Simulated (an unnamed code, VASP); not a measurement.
# PtSeS (1T-PtSSe bilayer, like faces together): VASP beside the unnamed code, part 2 of 2

Wanted: the spread between two codes on one cell, functional and k mesh. Of the first pair: The structure shown is the start of the unnamed-code relaxation below; VASP solves that cell, so the two are compared at the walk's first step.

VASP 6.6.1 and the unnamed code.

So far: The structure; the unnamed code: relaxation, PBE with D3(BJ); VASP: single point, PBE with D3(BJ), start cell, pair 1.

### 4. Comparison

Known differences besides the potentials themselves: the unnamed code cuts the interaction across the vacuum, VASP repeats the sheet with a dipole correction (LDIPOL); the data sets hold 80 valence electrons in the unnamed code (on its default PAW (the set named soft_2) files) and 44 in VASP; the cutoff is 420 eV in the unnamed code and 400 eV in VASP. Total energies have different zeros and are not compared.

Forces (eV/Å; atoms numbered as in POSCAR):

```csv
atom,"unnamed code x, y, z","VASP x, y, z"
Se1,"0.000, 0.000, -1.658","0.000, 0.000, -1.658"
Se2,"0.000, 0.000, 1.660","0.000, 0.000, 1.660"
Pt3,"0.000, 0.000, -1.739","0.000, 0.000, -1.714"
Pt4,"0.000, 0.000, 1.803","0.000, 0.000, 1.777"
S5,"0.000, 0.000, 3.551","0.000, 0.000, 3.523"
S6,"0.000, 0.000, -3.617","0.000, 0.000, -3.589"
```

The forces differ by 13 meV/Å r.m.s., which is 0.9 % of the r.m.s. force of 1.432 eV/Å (both taken over all components). Where the cell holds vacuum, a pressure given here is an average over it and none of the material.

### 5. The unnamed code: relaxation, PBE with D3(BJ)

This run makes the geometry at which the two programs are then compared.

The structure compared here is the end of the unnamed-code relaxation.

This is the run of step 2 again, met here at its other cell.

### 6. VASP: single point, PBE with D3(BJ), relaxed cell, pair 2

The same cell, functional, mesh and smearing now go to VASP, with its own data sets.

INCAR reads:

```
SYSTEM = PtSeS
PREC = Accurate
ENCUT = 400
EDIFF = 1E-06
NELM = 120
ISMEAR = -1
SIGMA = 0.05
LREAL = .FALSE.
ALGO = Normal
GGA = PE
IVDW = 12
NBANDS = 28
LASPH = .TRUE.
LORBIT = 11
LWAVE = .FALSE.
LCHARG = .FALSE.
ISIF = 2
LDIPOL = .TRUE.
IDIPOL = 3
DIPOL = 0.5 0.5 0.5
LVHAR = .TRUE.
GGA_COMPAT = .FALSE.
EFERMI = MIDGAP
NELMDL = -8
KPAR = 2
```

POSCAR reads:

```
PtSeS
1.0
    3.6287475829      0.0000000000      0.0000000000
   -1.8143737915      3.1425875908      0.0000000000
    0.0000000000      0.0000000000     45.4448152924
Se Pt S
2 2 2
Direct
    0.6666666667      0.3333333333      0.4153534748
    0.0000000000      0.0000000000      0.5846811079
    0.0000000000      0.0000000000      0.4451445456
    0.3333333333      0.6666666667      0.5549185973
    0.3333333333      0.6666666667      0.4715866061
    0.6666666667      0.3333333333      0.5283156683
```

KPOINTS reads:

```
Automatic mesh
0
Gamma
12 12 1
0 0 0
```

The projector-augmented-wave data sets are Se, Pt and S (PBE family, release 64).

Run with:

```console
$ mpirun -np 2 vasp_std
```

Numbers of over 12 decimals in the logs are rounded to 6 here.

The log of the run:

```text
[... set-up lines as in an earlier step ...]
 entering main loop
       N       E                     dE             d eps       ncg     rms          rms(c)
DAV:   1     0.350316412495E+03    0.35032E+03   -0.12871E+04  1064   0.939E+02
DAV:   2     0.164347962980E+02   -0.33388E+03   -0.32202E+03  1688   0.198E+02
DAV:   3    -0.306536272191E+02   -0.47088E+02   -0.46552E+02  1344   0.870E+01
DAV:   4    -0.317344721958E+02   -0.10808E+01   -0.10662E+01  1388   0.153E+01
[...]
DAV:  25    -0.295596847766E+02   -0.15622E-05   -0.29415E-08   676   0.603E-04    0.529E-04
DAV:  26    -0.295596882889E+02   -0.35123E-05   -0.15871E-07   756   0.793E-04    0.388E-04
DAV:  27    -0.295596889862E+02   -0.69731E-06   -0.96848E-09   700   0.365E-04
   1 F= -.31704044E+02 E0= -.31703960E+02  d E =-.166899E-03
```

OUTCAR, selected parts (step 6):

```text
 Edisp (eV)   -2.14435

  Total      -0.19037    -0.19037    -0.12495     0.00000    -0.00000     0.00000
  in kB      -0.58854    -0.58854    -0.38628     0.00000    -0.00000     0.00000
  external pressure =       -0.52 kB  Pullay stress =        0.00 kB

 POSITION                                       TOTAL-FORCE (eV/Angst)
 -----------------------------------------------------------------------------------
      1.81437      1.04753     18.87566         0.000000     -0.000000      0.004206
      0.00000      0.00000     26.57072        -0.000000      0.000000     -0.003817
      0.00000      0.00000     20.22951        -0.000000     -0.000000      0.024510
     -0.00000      2.09506     25.21817        -0.000000     -0.000000     -0.025217
     -0.00000      2.09506     21.43117         0.000000     -0.000000     -0.031611
      1.81437      1.04753     24.00921         0.000000     -0.000000      0.031930
 -----------------------------------------------------------------------------------
    total drift:                               -0.000000      0.000000      0.000273

  FREE ENERGIE OF THE ION-ELECTRON SYSTEM (eV)
  ---------------------------------------------------
  free  energy   TOTEN  =       -31.7040435410 eV

  energy  without entropy=      -31.7038766423  energy(sigma->0) =      -31.70396009

[... 1 part as in an earlier step ...]

[... 2 further parts left out ...]
[key lines of the parts left out:]
E-fermi :  -2.0604
```

### 7. Comparison

What differs besides the data sets and the points named for the pairs above, as far as they apply: the data sets hold 80 valence electrons in the unnamed code (on its default PAW (the set named soft_2) files) and 44 in VASP. Total energies have different zeros and are not compared.

Compared:

```csv
quantity,unnamed code,VASP,difference
gap on the k mesh (eV),0.625,0.630,-0.005
```

The largest component of a force difference here is 32 meV/Å. A gap on the mesh is an upper bound, since the band edges may lie between its points; neither run holds spin-orbit coupling, which can move the band edges of a compound of Pt. Where the cell holds vacuum, a pressure given here is an average over it and none of the material.

### 8. Other set-ups

Further runs change the set-up of one program: the unnamed code's method, potentials or start, or VASP's data sets, cutoff or form of LDA. The table gives the unnamed code less VASP for each quantity, since a change that brings one quantity closer may part another.

```csv
run,r.m.s. force difference (meV/Å),gap on the k mesh (eV)
as above,14,-0.0047
"VASP with the data sets Se_sv_GW, Pt and S and a cutoff of 620 eV",14,-0.0064
```

### 9. Results

```
r.m.s. force difference (single point, PBE with D3(BJ), start cell, pair 1)   : 0.88 % of the r.m.s. force
r.m.s. force difference (single point, PBE with D3(BJ), relaxed cell, pair 2) : 14 meV/Å
```

**Reading.** The r.m.s. force difference is 14 meV/Å (single point, PBE with D3(BJ), relaxed cell, pair 2), beyond the 12 meV/Å picked in this series as the mark of a large difference. The data sets hold unlike numbers of valence electrons (80 in the unnamed code and 44 in VASP), so part of the differences may come from the potentials. Single point, PBE with D3(BJ), relaxed cell, pair 2, VASP with the data sets Se_sv_GW, Pt and S and a cutoff of 620 eV: the difference in gap on the k mesh goes from -0.0047 to -0.0064 eV. How closely two codes agree says nothing of how well the functional describes the real material.

[Lines on the potential files, build, host, timing and source positions are cut from VASP's logs without a mark.]

[Logs are printed without paths, hosts, clocks, repeated set-up lines and the standing remarks that a program may print on its own settings, such as how far it seeks lower states.]

[Hosts, paths, dates, database ids (printed as entryN), source tags and the programs' standing remarks are cut or masked in the printed files.]

[VASP runs that did not converge can be left out without a line of their own.]
